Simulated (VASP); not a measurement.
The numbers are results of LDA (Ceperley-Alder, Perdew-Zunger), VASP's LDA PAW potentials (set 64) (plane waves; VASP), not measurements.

The input files of a VASP run:

File KPOINTS:
```
Automatic mesh
0
Gamma
14 14 14
0 0 0
```

POSCAR:
```
TaC
1.0
  0.0000000000   2.2106966688   2.2106966688
  2.2106966688   0.0000000000   2.2106966688
  2.2106966688   2.2106966688   0.0000000000
Ta C
1 1
direct
  0.0000000000   0.0000000000   0.0000000000
  0.5000000000   0.5000000000   0.5000000000
```

### INCAR
```
SYSTEM=TaC
PREC=Accurate; ENCUT=620; LREAL=.FALSE.
LASPH=.TRUE.
EDIFF=1E-6; NELM=100; ALGO=Normal
LMAXMIX=6
ISMEAR=1; SIGMA=0.1
IBRION=2; NSW=40; ISIF=3
EDIFFG=-0.02; PSTRESS=50
LWAVE=.FALSE.; LCHARG=.FALSE.
```

POTCAR, in this order: Ta_pv C (LDA.64 set). Program: vasp_std.

Output of the run:

OUTCAR:
```
 ion  position               nearest neighbor table
   1  0.000  0.000  0.000-   2 2.21   2 2.21   2 2.21   2 2.21   2 2.21   2 2.21
   2  0.500  0.500  0.500-   1 2.21   1 2.21   1 2.21   1 2.21   1 2.21   1 2.21
  LATTYP: Found a face centered cubic cell.
 ALAT       =     4.4213933376
 Subroutine PRICEL returns:
 Original cell was already a primitive cell.
 Subroutine GETGRP returns: Found 48 space group operations
The static configuration has the point symmetry O_h .
The dynamic configuration has the point symmetry O_h .
 Subroutine INISYM returns: Found 48 space group operations
 Subroutine IBZKPT returns following result:
 Found    104 irreducible k-points:

 Following reciprocal coordinates:
            Coordinates               Weight
  0.000000  0.000000  0.000000      1.000000
  0.071429  0.000000  0.000000      8.000000
  0.142857  0.000000  0.000000      8.000000
  0.214286  0.000000  0.000000      8.000000
  0.285714  0.000000  0.000000      8.000000
  0.357143  0.000000  0.000000      8.000000
  0.428571  0.000000  0.000000      8.000000
  0.500000  0.000000  0.000000      4.000000
  0.071429  0.071429  0.000000      6.000000
...
```

File OSZICAR:
```
       N       E                     dE             d eps       ncg     rms          rms(c)
DAV:   1     0.874797234617E+02    0.87480E+02   -0.91484E+03  2288   0.153E+03
DAV:   2    -0.241812236305E+02   -0.11166E+03   -0.10704E+03  2668   0.346E+02
DAV:   3    -0.277268952808E+02   -0.35457E+01   -0.34918E+01  2884   0.545E+01
DAV:   4    -0.277804413441E+02   -0.53546E-01   -0.51548E-01  2671   0.619E+00
DAV:   5    -0.277812570685E+02   -0.81572E-03   -0.81455E-03  2970   0.647E-01    0.261E+01
DAV:   6    -0.244013346922E+02    0.33799E+01   -0.16266E+01  2491   0.321E+01    0.100E+01
DAV:   7    -0.243215485429E+02    0.79786E-01   -0.35809E-01  2521   0.538E+00    0.604E+00
DAV:   8    -0.242888598555E+02    0.32689E-01   -0.71216E-02  2463   0.234E+00    0.355E-01
DAV:   9    -0.242874859760E+02    0.13739E-02   -0.89537E-03  2639   0.606E-01    0.151E-01
DAV:  10    -0.242873034406E+02    0.18254E-03   -0.11036E-03  2597   0.342E-01    0.275E-02
DAV:  11    -0.242872901641E+02    0.13277E-04   -0.67061E-05  2591   0.805E-02    0.131E-02
DAV:  12    -0.242872903017E+02   -0.13761E-06   -0.20007E-06  2215   0.165E-02
   1 F= -.23612953E+02 E0= -.23612945E+02  d E =-.236130E+02
       N       E                     dE             d eps       ncg     rms          rms(c)
DAV:   1    -0.243771872074E+02   -0.89897E-01   -0.52919E+00  2297   0.332E+01    0.476E+00
DAV:   2    -0.242573012378E+02    0.11989E+00   -0.17762E-01  2342   0.578E+00    0.174E+00
DAV:   3    -0.242257159495E+02    0.31585E-01   -0.62942E-02  2438   0.303E+00    0.237E-01
DAV:   4    -0.242245484305E+02    0.11675E-02   -0.35072E-03  2688   0.749E-01    0.230E-01
DAV:   5    -0.242246209386E+02   -0.72508E-04   -0.34007E-04  2741   0.185E-01    0.268E-02
DAV:   6    -0.242246217981E+02   -0.85949E-06   -0.12702E-05  2573   0.399E-02    0.140E-02
DAV:   7    -0.242246218568E+02   -0.58728E-07   -0.34988E-07  1366   0.693E-03
   2 F= -.23583428E+02 E0= -.23583475E+02  d E =0.295251E-01
       N       E                     dE             d eps       ncg     rms          rms(c)
DAV:   1    -0.243637284346E+02   -0.13911E+00   -0.28840E+00  2300   0.252E+01    0.343E+00
DAV:   2    -0.242996935024E+02    0.64035E-01   -0.97847E-02  2342   0.414E+00    0.125E+00
DAV:   3    -0.242835955094E+02    0.16098E-01   -0.32413E-02  2435   0.207E+00    0.177E-01
DAV:   4    -0.242828891350E+02    0.70637E-03   -0.21621E-03  2694   0.587E-01    0.151E-01
DAV:   5    -0.242829331401E+02   -0.44005E-04   -0.17744E-04  2725   0.131E-01    0.202E-02
DAV:   6    -0.242829333854E+02   -0.24533E-06   -0.78028E-06  2567   0.292E-02
   3 F= -.23617798E+02 E0= -.23617804E+02  d E =-.484449E-02
```

**OUTCAR**
```
------------------------ aborting loop because EDIFF is reached ----------------------------------------
  FORCE on cell =-STRESS in cart. coord.  units (eV):
  Direction    XX          YY          ZZ          XY          YZ          ZX
  --------------------------------------------------------------------------------------
  Total        0.6555786      0.6555786      0.6555786     -0.0000000     -0.0000000      0.0000000
  in kB       49.2815862     49.2815862     49.2815862     -0.0000000     -0.0000000      0.0000000
  external PRESSURE =      -0.7184138 kB  Pullay stress =      50.0000000 kB
  volume of cell :       21.31
      direct lattice vectors                 reciprocal lattice vectors
     0.000000000  2.200595509  2.200595509    -0.227211224  0.227211224  0.227211224
     2.200595509  0.000000000  2.200595509     0.227211224 -0.227211224  0.227211224
     2.200595509  2.200595509  0.000000000     0.227211224  0.227211224 -0.227211224
  FREE ENERGIE OF THE ION-ELECTRON SYSTEM (eV)
  ---------------------------------------------------
  free  energy   TOTEN  =       -24.2829333854 eV

  energy  without entropy=      -24.2829516905  energy(sigma->0) =      -24.28293949
  enthalpy is  TOTEN    =       -23.6177979521 eV   P V=        0.6651354333

 reached required accuracy - stopping structural energy minimisation
```
(Selected blocks of OUTCAR.)

### CONTCAR
```
TaC
   1.00000000000000
     0.0000000000000000    2.2005955086624591    2.2005955086624591
     2.2005955086624591    0.0000000000000000    2.2005955086624591
     2.2005955086624591    2.2005955086624591    0.0000000000000000
  Ta              C
     1     1
Direct
     0.0000000000000000    0.0000000000000000    0.0000000000000000
     0.5000000000000000    0.5000000000000000    0.5000000000000000
```

The compound is TaC in the rock salt structure. This run relaxes it under an external pressure of 5 GPa. Symmetry was kept, so distortions that lower it aren't found. The electron count is odd and the run is not spin-polarised, which forces a metal.
